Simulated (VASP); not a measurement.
# ZrHSCl₃: harmonic vibrations of a molecule

ZrHSCl₃, molecule in box, 6 atoms in the cell. PBE, harmonic vibrations; PAW potentials S, Zr_sv, Cl, H (PBE set).

## Input

INCAR.step1:
```
  PREC = Accurate
  ENCUT = 300
  EDIFF = 1E-8
  ISMEAR = 0
  SIGMA = 0.01
  ISYM = 0
  LREAL = F
  LASPH = T
  NELM = 100
  ALGO = Normal
  LWAVE = F
  LCHARG = F
  IBRION = 2
  NSW = 60
  ISIF = 2
  EDIFFG = -0.002
  POTIM = 0.5
```

INCAR.step2, as INCAR.step1 but for:
```
- IBRION = 2
- NSW = 60
- ISIF = 2
- EDIFFG = -0.002
- POTIM = 0.5
+ IBRION = 5
+ NFREE = 2
+ POTIM = 0.015
+ NSW = 1
```

KPOINTS:
```
k-points
0
Gamma
  1 1 1
```

POSCAR.step1:
```
ZrHSCl3
1.0
   14.0000000000      0.0000000000      0.0000000000
    0.0000000000     13.0000000000      0.0000000000
    0.0000000000      0.0000000000     13.0000000000
S Zr Cl H
1 1 3 1
Direct
    0.3883821400      0.5556038500      0.5111846200
    0.5503607100      0.4928346200      0.5172076900
    0.6451107100      0.6348807700      0.5511538500
    0.5617178600      0.3683500000      0.6449000000
    0.5871535700      0.4168884600      0.3603307700
    0.3567464300      0.4593500000      0.4922615400
```

Commands (each step's output is kept before the next begins):
```
cat potpaw_PBE.64/S/POTCAR potpaw_PBE.64/Zr_sv/POTCAR potpaw_PBE.64/Cl/POTCAR potpaw_PBE.64/H/POTCAR > POTCAR
cp INCAR.step1 INCAR
cp POSCAR.step1 POSCAR
mpirun -np 4 vasp_gam > vasp.out
cp CONTCAR POSCAR
cp INCAR.step2 INCAR
mpirun -np 4 vasp_gam > vasp.out
```

## Result

- Vibrations (cm⁻¹; a negative value is imaginary): 2584, 477, 407, 403, 378, 347, 122, 102, 102, 98, 86, 64
- Zero-point energy (eV): 0.320
- Translations and rotations, which should read zero (cm⁻¹): -10, -9, -2, 4, 6, 13
- Vibrational entropy at 298 K (meV/K): 1.141
- Displaced cells: 36
- Ionic steps, all stages: 72
- Electronic steps, all stages: 1156

VASP 6.6.1 took 2679 s on 4 cores (AMD EPYC 7R13 (Zen 3)), a shared host.
